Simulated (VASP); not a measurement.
A run of VASP 6.6.1 is set up as follows.

INCAR

```
ALGO = Normal
EDIFF = 1E-7
ENCUT = 520
GGA = PS
ISIF = 2
ISMEAR = -1
LASPH = T
LCHARG = F
LDAU = T
LDAUJ = 0 0 0 0
LDAUL = -1 2 -1 -1
LDAUPRINT = 1
LDAUTYPE = 2
LDAUU = 0 4.77 0 0
LMAXMIX = 4
LREAL = F
LWAVE = F
NBANDS = 45
NELM = 150
PREC = Accurate
SIGMA = 0.1
```

KPOINTS

```
k-points
0
Gamma
  4 4 4
```

Contents of POSCAR:

```
CaCrP2O6
1.0
    2.5089830000      4.3456779800      0.0000000000
   -2.5089830000      4.3456779800      0.0000000000
    0.0000000000     -2.8971189800      5.6278881800
Ca Cr P O
1 1 2 6
Direct
    0.0000000000      0.0000000000      0.0000000000
    0.5000000000      0.5000000000      0.5000000000
    0.2432700000      0.2432700000      0.7298100000
    0.7567300000      0.7567300000      0.2701900000
    0.4889000000      0.9623000000      0.7329000000
    0.2817000000      0.4889000000      0.7329000000
    0.9623000000      0.2817000000      0.7329000000
    0.5111000000      0.0377000000      0.2671000000
    0.7183000000      0.5111000000      0.2671000000
    0.0377000000      0.7183000000      0.2671000000
```

Potentials or basis: VASP PAW PBE potentials, release 64 (Ca_sv, Cr_pv, P, O).

Command:

```console
$ cat potpaw_PBE.64/Ca_sv/POTCAR potpaw_PBE.64/Cr_pv/POTCAR potpaw_PBE.64/P/POTCAR potpaw_PBE.64/O/POTCAR > POTCAR
$ mpirun -np 1 vasp_std > vasp.out
```

Problem. Predict the largest force.

Solution. 14.774 eV/Å.

Problem. Estimate the pressure.

Solution. 52.7 GPa.

Problem. Estimate the band gap on the k mesh.

Solution. None (metal or under the smearing width).

Eigenvalues of the final occupation matrices:
```
    site  spin  trace               eigenvalues
site 2 d     1   2.22  0.06 0.06 0.69 0.71 0.71
site 2 d     2   2.22  0.06 0.06 0.69 0.71 0.71
```

Caveat: the k mesh is coarse (spacing up to 0.37 Å⁻¹), so the values aren't converged; the pressure on the cell as given is tens of GPa; the PAW data sets were made with another functional, which shifts forces and pressure a little; the run has no spin polarisation; U without spin polarisation on a metal has little footing. Spin polarisation is off, so any magnetic state and its effect on volume and gap are missing.

Time and hardware: the PBEsol+U single point behind this (10 atoms in its input) took 1.9 min on one MPI rank of AMD EPYC 9R14 (Zen 4). The host was shared, so the time is rough.
